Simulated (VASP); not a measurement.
OSZICAR of a VASP run on Bi$_{2}$Te$_{3}$:

OSZICAR:
```
       N       E                     dE             d eps       ncg     rms          rms(c)
DAV:   1     0.221474124367E+04    0.22147E+04   -0.93631E+04  6560   0.128E+03
DAV:   2     0.164132598451E+03   -0.20506E+04   -0.19943E+04  6232   0.353E+02
DAV:   3    -0.787725075114E+02   -0.24291E+03   -0.23676E+03  6504   0.151E+02
DAV:   4    -0.923223608672E+02   -0.13550E+02   -0.13426E+02  6544   0.351E+01
DAV:   5    -0.930464370622E+02   -0.72408E+00   -0.72278E+00  7784   0.763E+00    0.168E+01
DAV:   6    -0.915966589718E+02    0.14498E+01   -0.28908E+00  6736   0.508E+00    0.128E+01
DAV:   7    -0.918646853820E+02   -0.26803E+00   -0.16610E+00  6888   0.491E+00    0.341E+00
DAV:   8    -0.922683667887E+02   -0.40368E+00   -0.64994E-01  6640   0.760E+00    0.271E+00
DAV:   9    -0.920037167063E+02    0.26465E+00   -0.26925E+00  7088   0.782E+00    0.240E+00
DAV:  10    -0.916667564442E+02    0.33696E+00   -0.30811E-01  6816   0.386E+00    0.151E+00
DAV:  11    -0.916669019701E+02   -0.14553E-03   -0.14395E-01  6408   0.168E+00    0.141E+00
DAV:  12    -0.916632688570E+02    0.36331E-02   -0.11333E-01  6264   0.793E-01    0.134E+00
DAV:  13    -0.916652439054E+02   -0.19750E-02   -0.24588E-02  6784   0.285E-01    0.154E+00
DAV:  14    -0.916676557241E+02   -0.24118E-02   -0.55021E-03  6720   0.283E-01    0.162E+00
DAV:  15    -0.916747656658E+02   -0.71099E-02   -0.16955E-02  6216   0.419E-01    0.231E+00
DAV:  16    -0.916738212643E+02    0.94440E-03   -0.66606E-03  6776   0.282E-01    0.290E+00
DAV:  17    -0.916756858838E+02   -0.18646E-02   -0.37260E-03  6816   0.166E-01    0.325E+00
DAV:  18    -0.916759368014E+02   -0.25092E-03   -0.10659E-03  5560   0.605E-02    0.333E+00
DAV:  19    -0.916758805721E+02    0.56229E-04   -0.47070E-05  5296   0.216E-02    0.332E+00
DAV:  20    -0.916761206180E+02   -0.24005E-03   -0.55297E-06  3560   0.137E-02    0.336E+00
DAV:  21    -0.916770554168E+02   -0.93480E-03   -0.68425E-05  5432   0.263E-02    0.350E+00
DAV:  22    -0.916657145690E+02    0.11341E-01   -0.11297E-02  6080   0.465E-01    0.129E+00
DAV:  23    -0.916649349019E+02    0.77967E-03   -0.39588E-03  6616   0.142E-01    0.905E-01
DAV:  24    -0.916643840637E+02    0.55084E-03   -0.15065E-04  6976   0.148E-01    0.819E-01
DAV:  25    -0.916636815213E+02    0.70254E-03   -0.28177E-03  6800   0.287E-01    0.178E-01
DAV:  26    -0.916632993272E+02    0.38219E-03   -0.12980E-03  6288   0.213E-01    0.996E-02
DAV:  27    -0.916633278638E+02   -0.28537E-04   -0.82630E-04  6432   0.686E-02    0.900E-02
DAV:  28    -0.916633444987E+02   -0.16635E-04   -0.14979E-04  5080   0.256E-02    0.825E-02
DAV:  29    -0.916633341869E+02    0.10312E-04   -0.40754E-06  3584   0.141E-02    0.812E-02
DAV:  30    -0.916633133638E+02    0.20823E-04   -0.34122E-05  5416   0.513E-02    0.131E-01
DAV:  31    -0.916633398757E+02   -0.26512E-04   -0.10778E-04  5880   0.442E-02    0.243E-01
DAV:  32    -0.916633170197E+02    0.22856E-04   -0.58683E-05  4936   0.339E-02    0.126E-01
DAV:  33    -0.916633170749E+02   -0.55261E-07   -0.80755E-06  3288   0.899E-03
   1 F= -.10240548E+03 E0= -.10240548E+03  d E =-.102405E+03
       N       E                     dE             d eps       ncg     rms          rms(c)
DAV:   1    -0.916642042361E+02   -0.88722E-03   -0.37559E-01  5912   0.131E+00    0.142E-01
DAV:   2    -0.916652312003E+02   -0.10270E-02   -0.11989E-02  7448   0.400E-01    0.105E-01
DAV:   3    -0.916652909256E+02   -0.59725E-04   -0.72344E-04  6888   0.157E-01    0.539E-02
DAV:   4    -0.916654164152E+02   -0.12549E-03   -0.63434E-05  5776   0.243E-01    0.537E-02
DAV:   5    -0.916652646323E+02    0.15178E-03   -0.23712E-05  4768   0.199E-01    0.293E-02
DAV:   6    -0.916652466970E+02    0.17935E-04   -0.54016E-05  5768   0.962E-02    0.204E-02
DAV:   7    -0.916652452499E+02    0.14471E-05   -0.76136E-05  5776   0.448E-02
   2 F= -.10240735E+03 E0= -.10240735E+03  d E =-.186914E-02
       N       E                     dE             d eps       ncg     rms          rms(c)
DAV:   1    -0.916652517182E+02   -0.50212E-05   -0.15602E-01  5920   0.844E-01    0.834E-02
DAV:   2    -0.916656916544E+02   -0.43994E-03   -0.51795E-03  7448   0.251E-01    0.435E-02
DAV:   3    -0.916657010669E+02   -0.94125E-05   -0.17303E-04  6840   0.674E-02    0.260E-02
DAV:   4    -0.916657133829E+02   -0.12316E-04   -0.24105E-05  5128   0.934E-02    0.226E-02
DAV:   5    -0.916657021001E+02    0.11283E-04   -0.47408E-06  4032   0.876E-02    0.158E-02
DAV:   6    -0.916656935300E+02    0.85701E-05   -0.74254E-06  3768   0.633E-02
   3 F= -.10240776E+03 E0= -.10240776E+03  d E =-.227595E-02
       N       E                     dE             d eps       ncg     rms          rms(c)
DAV:   1    -0.916663858261E+02   -0.68373E-03   -0.76023E-02  5600   0.644E-01    0.125E-01
DAV:   2    -0.916665164807E+02   -0.13065E-03   -0.39185E-03  7416   0.268E-01    0.749E-02
DAV:   3    -0.916664574213E+02    0.59059E-04   -0.31413E-04  7200   0.118E-01    0.523E-02
DAV:   4    -0.916664281061E+02    0.29315E-04   -0.50523E-05  5976   0.103E-01    0.367E-02
DAV:   5    -0.916664087476E+02    0.19359E-04   -0.49786E-05  5888   0.974E-02    0.212E-02
DAV:   6    -0.916663905188E+02    0.18229E-04   -0.73154E-05  6320   0.572E-02    0.130E-02
DAV:   7    -0.916663912254E+02   -0.70667E-06   -0.41477E-05  5104   0.285E-02
   4 F= -.10240825E+03 E0= -.10240825E+03  d E =-.486553E-03
```

Question: Which electronic solver shows in the log?

Answer: It is blocked Davidson (ALGO = Normal, or the opening steps of other solvers). The INCAR had ALGO = Normal.

Question: Can the final energy be trusted as converged?

Answer: The calculation finished and met its thresholds. It stopped with EDIFF = 1E-5, NELM = 100, NSW = 60 and EDIFFG = -0.03 after 4 ionic steps (PBE GGA with D3 dispersion (Becke-Johnson damping), plane waves, VASP's PBE PAW potentials (set 64)).

The cell is a sheet with vacuum, built from Bi2Te3 (tetradymite).
